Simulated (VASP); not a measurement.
Input for VASP

File POSCAR:
```
Zr
1
    1.6472708351    -2.8532500820     0.0000000000
    1.6472733995     2.8532252239     0.0000000000
    0.0000000000     0.0000000000     5.2529932361
Zr
2
Direct
  0.3333330000   0.6666670000   0.2500000000
  0.6666670000   0.3333330000   0.7500000000
```

File KPOINTS:
```
Automatic mesh
0
Gamma
10 10 5
0 0 0
```

**INCAR**
```
SYSTEM = Zr
PREC = Accurate
ENCUT = 400
EDIFF = 1E-6
NELM = 100
ALGO = Normal
LREAL = .FALSE.
LASPH = .TRUE.
ISMEAR = 1
SIGMA = 0.1
GGA = PE
LMAXMIX = 4
LWAVE = .FALSE.
LCHARG = .FALSE.
ISIF = 2
```

POTCAR, in this order: Zr_sv (PBE.64 set). Program: vasp_std.

### Question
One choice in this input is risky. Which, and does it do harm here?

### Answer
The risk: the lattice vectors carry noise near SYMPREC. Here it costs symmetry, not accuracy: VASP finds 8 symmetry operations instead of 24 and so needs 93 irreducible k-points instead of 42, which makes the run more expensive. The run (PBE GGA, plane waves, VASP's PBE PAW potentials (set 64)) still converges to nearly the same energy and pressure as with clean lattice vectors.
### OSZICAR
```
       N       E                     dE             d eps       ncg     rms          rms(c)
DAV:   1     0.182763041333E+03    0.18276E+03   -0.12071E+04  2992   0.122E+03
DAV:   2    -0.473082291414E+01   -0.18749E+03   -0.18590E+03  3768   0.372E+02
DAV:   3    -0.176078746844E+02   -0.12877E+02   -0.12832E+02  5752   0.688E+01
DAV:   4    -0.177956471713E+02   -0.18777E+00   -0.18775E+00  3216   0.998E+00
DAV:   5    -0.178001146492E+02   -0.44675E-02   -0.44674E-02  4768   0.109E+00    0.129E+01
DAV:   6    -0.171342648047E+02    0.66585E+00   -0.10786E+00  3080   0.888E+00    0.485E+00
DAV:   7    -0.170012692050E+02    0.13300E+00   -0.66673E-01  4288   0.606E+00    0.114E+00
DAV:   8    -0.170058894248E+02   -0.46202E-02   -0.39520E-02  3984   0.161E+00    0.292E-01
DAV:   9    -0.170060719569E+02   -0.18253E-03   -0.22676E-03  3608   0.486E-01    0.372E-02
DAV:  10    -0.170060234288E+02    0.48528E-04   -0.58146E-05  4376   0.485E-02    0.241E-02
DAV:  11    -0.170060228000E+02    0.62874E-06   -0.11275E-05  3616   0.411E-02    0.376E-03
DAV:  12    -0.170060228624E+02   -0.62394E-07   -0.34505E-07  2544   0.472E-03
   1 F= -.17006023E+02 E0= -.17006761E+02  d E =0.221470E-02
```

The compound is Zr in the hcp structure. The cell was not relaxed at this level.
